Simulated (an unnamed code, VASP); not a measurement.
# SbRu16: VASP beside the unnamed code, part 3 of 3

One calculation is typed for both programs; each brings its own data sets. How far apart do they land? Of the first pair: The structure shown is the start of the unnamed-code relaxation below; VASP solves that cell, so the two are compared at the walk's first step.

VASP 6.6.1 and the unnamed code.

So far. Step 4 (Side by side): The forces differ by 12 meV/Å r.m.s., which is 0.7 % of the r.m.s. force of 1.611 eV/Å (both taken over all components). Where the cell holds vacuum, a pressure given here is an average over it and none of the material. Step 5 (unnamed code: relaxation, PBE): This is the run of step 2 again, met here at its other cell.

## (6) VASP: single point, PBE, relaxed atoms in a fixed cell, pair 2

Level of this step: PBE; plane waves and PAW (Sb, Ru_pv) (VASP).

The same cell, functional, mesh and smearing now go to VASP, with its own data sets.

Input file INCAR:

```
SYSTEM = SbRu16
PREC = Accurate
ENCUT = 400
EDIFF = 1E-06
NELM = 120
ISMEAR = -1
SIGMA = 0.05
LREAL = .FALSE.
ALGO = Normal
GGA = PE
NBANDS = 141
LASPH = .TRUE.
LORBIT = 11
LWAVE = .FALSE.
LCHARG = .FALSE.
ISIF = 2
LDIPOL = .TRUE.
IDIPOL = 3
DIPOL = 0.5 0.5 0.474
LVHAR = .TRUE.
GGA_COMPAT = .FALSE.
NELMDL = -8
KPAR = 4
```

Input file POSCAR:

```
SbRu16
1.0
    5.4400000000      0.0000000000      0.0000000000
    2.7200000000      4.7111781966      0.0000000000
    0.0000000000      0.0000000000     23.1700000000
Sb Ru
1 16
Direct
    0.3334717632      0.3333314363      0.6899245482
    0.0000050482      0.9999999770      0.5980261659
    0.5081332205      0.9837374525      0.5996797715
    0.9837932387      0.5081042498      0.5996827356
    0.5081588824      0.5081567161      0.5996770163
    0.8331483173      0.3337104289      0.5081923017
    0.3333320951      0.3333335207      0.5088969519
    0.8331480180      0.8331444644      0.5081955790
    0.3337132501      0.8331451350      0.5081888330
    0.0000000000      0.0000000000      0.4160552440
    0.5000000000      0.0000000000      0.4160552440
    0.0000000000      0.5000000000      0.4160552440
    0.5000000000      0.5000000000      0.4160552440
    0.8333333330      0.3333333330      0.3236944320
    0.3333333330      0.3333333330      0.3236944320
    0.8333333330      0.8333333330      0.3236944320
    0.3333333330      0.8333333330      0.3236944320
```

Input file KPOINTS:

```
Automatic mesh
0
Gamma
6 6 1
0 0 0
```

Potentials, in the order of the species: Sb and Ru_pv (PBE family, release 64).

Launch:

```console
$ mpirun -np 4 vasp_std
```

Log:

```text
[banner, memory and clock lines left out]
running    4 mpi-ranks, on    1 nodes
[...]
[... a notice as in an earlier step ...]

 LDA part: xc-table for (Slater+PW92), standard interpolation
 POSCAR, INCAR and KPOINTS ok, starting setup
[...]
entering main loop
       N       E                     dE             d eps       ncg     rms          rms(c)
DAV:   1     0.204678325883E+04    0.20468E+04   -0.12789E+05  7432   0.127E+03
DAV:   2    -0.784033590794E+02   -0.21252E+04   -0.20370E+04  6130   0.415E+02
DAV:   3    -0.153158753700E+03   -0.74755E+02   -0.70130E+02  6816   0.720E+01
DAV:   4    -0.155734109237E+03   -0.25754E+01   -0.25416E+01  6712   0.116E+01
[...]
DAV:  42    -0.145083331973E+03   -0.15010E-05   -0.79255E-08  3135   0.970E-04    0.127E-03
DAV:  43    -0.145083333411E+03   -0.14379E-05   -0.74616E-08  3139   0.657E-04    0.489E-04
DAV:  44    -0.145083334039E+03   -0.62784E-06   -0.40296E-08  3102   0.438E-04
   1 F= -.14508333E+03 E0= -.14500297E+03  d E =-.160728E+00
```

Parts of OUTCAR (step 6):

```text
  Total      -11.3527706    -11.3529446     -6.1108234      0.0025882      0.0000543     -0.0037778
  in kB      -30.6307747    -30.6312442    -16.4875397      0.0069831      0.0001466     -0.0101928
  external PRESSURE =     -25.9165195 kB  Pullay stress =       0.0000000 kB

 POSITION                                       TOTAL-FORCE (eV/Angst)
 -----------------------------------------------------------------------------------
      2.72075      1.57038     15.98555        -0.000715      0.000002     -0.030765
      2.72003      4.71118     13.85627         0.000186     -0.000010      0.007612
      5.44001      4.63456     13.89458         0.000424      0.004282      0.017859
      6.73388      2.39377     13.89465         0.003345     -0.001684      0.017765
      4.14657      2.39402     13.89452        -0.004024     -0.002565      0.017925
      5.44002      1.57217     11.77482         0.000278     -0.003572      0.003279
      2.71999      1.57039     11.79114         0.000293     -0.000011     -0.003432
      6.79848      3.92509     11.77489         0.003075      0.001607      0.002860
      4.08155      3.92510     11.77474        -0.003114      0.001949      0.003722
      0.00000      0.00000      9.64000        -0.000246      0.000004     -1.008206
      2.72000      0.00000      9.64000         0.000348      0.057184     -0.406385
      1.36000      2.35559      9.64000         0.049567     -0.028420     -0.406380
      4.08000      2.35559      9.64000        -0.049467     -0.028764     -0.406400
      5.44000      1.57039      7.50000         0.000038     -0.054697      0.573426
[...]
-----------------------------------------------------------------------------------
    total drift:                               -0.000010      0.000002      0.002648

  FREE ENERGIE OF THE ION-ELECTRON SYSTEM (eV)
  ---------------------------------------------------
  free  energy   TOTEN  =      -145.0833340388 eV

  energy  without entropy=     -144.9226065087  energy(sigma->0) =     -145.00297027

[... 2 parts as in an earlier step ...]

[... 1 further part left out ...]
[key lines of the parts left out:]
E-fermi :   2.1765
```

## (7) Side by side

What differs besides the data sets and the points named for the pairs above, as far as they apply: the data sets hold 271 valence electrons in the unnamed code (on its PAW soft_1 files) and 229 in VASP. Total energies have different zeros and are not compared.

The two programs side by side:

```csv
quantity,unnamed code,VASP,difference
"work function, lower of the two faces (eV)",4.67,4.68,0.00
"work function, higher of the two faces (eV)",5.11,5.11,0.00
```

Forces on 10 of the 17 atoms, those with the largest forces and the largest differences (eV/Å; atoms numbered as in POSCAR):

```
atom         unnamed x, y, z            VASP x, y, z
 Sb1   -0.001, 0.000, -0.006   -0.001, 0.000, -0.031
 Ru3    0.000, -0.008, 0.003     0.000, 0.004, 0.018
 Ru5     0.007, 0.004, 0.003   -0.004, -0.003, 0.018
Ru10    0.000, 0.000, -1.007    0.000, 0.000, -1.008
Ru11    0.000, 0.057, -0.403    0.000, 0.057, -0.406
Ru13  -0.049, -0.029, -0.403  -0.049, -0.029, -0.406
Ru14    0.000, -0.054, 0.579    0.000, -0.055, 0.573
Ru15     0.000, 0.000, 0.475     0.000, 0.000, 0.470
Ru16     0.047, 0.027, 0.579     0.047, 0.027, 0.573
Ru17    -0.047, 0.027, 0.579    -0.047, 0.027, 0.573
```

The forces differ by 6.4 meV/Å r.m.s., which is 2.7 % of the r.m.s. force of 0.232 eV/Å (both taken over all components). Where the cell holds vacuum, a pressure given here is an average over it and none of the material.

## (8) What came out

| Property | Result |
| --- | --- |
| r.m.s. force difference (single point, PBE, start cell, pair 1) | 0.74 % of the r.m.s. force |
| r.m.s. force difference (single point, PBE, relaxed atoms in a fixed cell, pair 2) | 2.7 % of the r.m.s. force |

**Reading.** The r.m.s. force difference is 2.7 % of the r.m.s. force (single point, PBE, relaxed atoms in a fixed cell, pair 2), within the 3 % picked in this series as the mark of a large difference. The data sets hold unlike numbers of valence electrons (271 in the unnamed code and 229 in VASP), so part of the differences may come from the potentials. Such differences can come from data sets, numerical settings and the points named under the comparisons, not from the functional's error against experiment.

[Lines on the potential files, build, host, timing and source positions are cut from VASP's logs without a mark.]

[Logs are printed without paths, hosts, clocks, repeated set-up lines and the standing remarks that a program may print on its own settings, such as how far it seeks lower states.]

[Hosts, paths, dates, database ids (printed as entryN), source tags and the programs' standing remarks are cut or masked in the printed files.]

[VASP runs that did not converge can be left out without a line of their own.]
